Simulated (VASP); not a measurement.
These are PBE GGA, VASP's PBE PAW potentials (set 64) (plane waves; VASP) values and carry that method's errors.

The input files of a VASP run:

**INCAR**
```
SYSTEM = ZnCu2SnSe4
PREC = Accurate
ENCUT = 400
EDIFF = 1E-6
NELM = 100
ALGO = Normal
LREAL = .FALSE.
LASPH = .TRUE.
ISMEAR = 0
SIGMA = 0.05
GGA = PE
LMAXMIX = 4
LWAVE = .FALSE.
LCHARG = .FALSE.
ICHARG = 11
```

POSCAR:
```
ZnCu2SnSe4
7.0523070
 -0.4087529078   0.4087529159   0.8159915687
  0.4087529078  -0.4087529159   0.8159915687
  0.4087529159   0.4087529078  -0.8159915687
Cu Zn Sn Se
2 1 1 4
Direct
  0.0000000000   0.0000000000   0.0000000000
  0.7500000000   0.2500000000   0.5000000000
  0.2500000000   0.7500000000   0.5000000000
  0.5000000000   0.5000000000   0.0000000000
  0.6382064468   0.6292898717   0.5280009219
  0.1012889498   0.1102055249   0.4719990781
  0.3707101283   0.8987110502   0.0089165751
  0.8897944751   0.3617935532   0.9910834249
```

**KPOINTS**
```
k-points along high-symmetry lines
10
Line-mode
Reciprocal
  0.000000   0.000000   0.000000 ! GAMMA
  0.000000   0.000000   0.500000 ! X

  0.000000   0.000000   0.500000 ! X
  0.250000   0.250000   0.250000 ! P

  0.250000   0.250000   0.250000 ! P
  0.000000   0.500000   0.000000 ! N

  0.000000   0.500000   0.000000 ! N
  0.000000   0.000000   0.000000 ! GAMMA

  0.000000   0.000000   0.000000 ! GAMMA
  0.500000   0.500000  -0.500000 ! M

  0.500000   0.500000  -0.500000 ! M
  0.312305   0.687695  -0.312305 ! S

 -0.312305   0.312305   0.312305 ! S_0
  0.000000   0.000000   0.000000 ! GAMMA

  0.000000   0.000000   0.500000 ! X
 -0.124609   0.124609   0.500000 ! R

  0.500000   0.500000  -0.124609 ! G
  0.500000   0.500000  -0.500000 ! M
```

POTCAR, in this order: Cu Zn Sn_d Se (PBE.64 set). Program: vasp_std. Read from the step before: CHGCAR.

Output

OSZICAR:
```
       N       E                     dE             d eps       ncg     rms          rms(c)
DAV:   1     0.631138527790E+03    0.63114E+03   -0.27689E+04  7754   0.169E+03
DAV:   2     0.726369415467E+02   -0.55850E+03   -0.54586E+03  7770   0.444E+02
DAV:   3    -0.224425960700E+02   -0.95080E+02   -0.92887E+02  9376   0.187E+02
DAV:   4    -0.285946360679E+02   -0.61520E+01   -0.60938E+01  9317   0.467E+01
DAV:   5    -0.288714018354E+02   -0.27677E+00   -0.27626E+00 11216   0.110E+01
DAV:   6    -0.288787092534E+02   -0.73074E-02   -0.73052E-02 10979   0.148E+00
DAV:   7    -0.288788709828E+02   -0.16173E-03   -0.16171E-03 11677   0.235E-01
DAV:   8    -0.288788740696E+02   -0.30867E-05   -0.30869E-05 10127   0.314E-02
DAV:   9    -0.288788741513E+02   -0.81765E-07   -0.81526E-07  7002   0.593E-03
   1 F= -.28878874E+02 E0= -.28876928E+02  d E =-.389202E-02
```

### OUTCAR
```
 val. band max:        3.6180107565   @ k =   0.0000   0.0000   0.0000

 cond. band min:       3.7416027908   @ k =   0.0000   0.0000   0.5000



 k-point     1 :       0.0000    0.0000    0.0000
  band No.  band energies     occupation
      1     -18.5627      2.00000
      2     -18.5598      2.00000
      3     -18.5598      2.00000
      4     -18.5143      2.00000
      5     -18.5110      2.00000
      6     -10.5108      2.00000
      7      -9.3802      2.00000
      8      -9.3692      2.00000
      9      -9.3692      2.00000
     10      -4.1460      2.00000
     11      -3.4562      2.00000
     12      -3.4110      2.00000
     13      -3.4110      2.00000
     14      -3.4051      2.00000
     15      -3.3307      2.00000
     16      -1.7294      2.00000
     17      -1.1720      2.00000
     18      -0.8751      2.00000
     19      -0.3249      2.00000
     20      -0.3005      2.00000
     21      -0.3005      2.00000
     22       0.2444      2.00000
     23       0.2444      2.00000
     24       0.6148      2.00000
     25       0.6148      2.00000
     26       0.6463      2.00000
     27       1.4273      2.00000
     28       1.5909      2.00000
     29       1.7063      2.00000
     30       1.9123      2.00000
     31       1.9834      2.00000
     32       1.9834      2.00000
     33       2.1138      2.00000
     34       3.3104      2.00000
     35       3.5841      1.69719
     36       3.5841      1.69716
     37       3.6180      1.05695
     38       5.3669      0.00000
     39       5.8515      0.00000
     40       6.9752      0.00000
     41       6.9752      0.00000
     42       8.0243      0.00000
     43       8.3590      0.00000

 k-point     2 :       0.0000    0.0000    0.0556
  band No.  band energies     occupation
      1     -18.5628      2.00000
      2     -18.5598      2.00000
      3     -18.5598      2.00000
      4     -18.5143      2.00000
      5     -18.5110      2.00000
      6     -10.4971      2.00000
...
```

The density is held fixed in this step, so its total energy and stress have no physical meaning. The band edges printed at the top of the OUTCAR are misleading too, since smearing partly fills band 37 at Γ. The 72 electrons fill 36 bands, so the state at 3.6180 eV is the conduction band minimum. The valence band maximum along the path is 3.5993 eV, close to Γ, which leaves a PBE gap of only 0.019 eV. Unless said otherwise, spin-orbit coupling is left out, though it shifts the bands of the heavy elements here.

The structure was generated: ZnCu2SnSe4 was put into the kesterite type (I-4), a phase also known from measurement. It was relaxed first.
